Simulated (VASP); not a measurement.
## MgBe: single point with PBEsol0

MgBe:

```
Mg Be
1.0
     2.39955    0.00000    0.00000
    -1.19977    2.07807    0.00000
     0.00000    0.00000    4.90091
Mg Be
1 1
Direct
  0.00000 0.00000 0.04335
  0.00000 0.00000 0.59051
```

The cell was built by a generator and needn't be a form met in nature.

```
Program             : VASP 6.6.1
Task                : single point
Functional          : PBEsol0
Potentials or basis : VASP PAW PBE potentials, release 64 (Mg, Be)
Cutoff              : 520 eV
k mesh              : 7 × 7 × 3
Occupations         : methfessel-paxton, width 0.2 eV
Spin                : no spin polarisation
```

```
Pressure               : 32.2 GPa
Largest force          : 1.390 eV/Å
Band gap on the k mesh : none (metal or under the smearing width)
```

Forces on the atoms (eV/Å):
```
Mg   0.000  0.000  1.390
Be   0.000  0.000 -1.390
```

Stress tensor (GPa, compression positive):
```
40.33  0.00  0.00
 0.00 40.33  0.00
 0.00  0.00 16.02
```

Levels at points of the mesh, in eV from the Fermi level:
```tsv
k point	band 1	band 2	band 3	band 4	band 5
(0.00, 0.00, 0.00)	-12.03	-5.94	-4.93	11.58	14.18
```

Run time: 3.8 min on 1 thread of Intel(R) Xeon(R) Platinum 8259CL CPU @ 2.50GHz (Skylake/Cascade Lake), with other jobs on the host, peak memory 0.14 GiB.

Caveat: the k mesh is coarse (spacing up to 0.43 Å⁻¹), so the values aren't converged, least of all with exact exchange; the pressure on the cell as given is tens of GPa; the PAW data sets were made with another functional, which shifts forces and pressure a little.
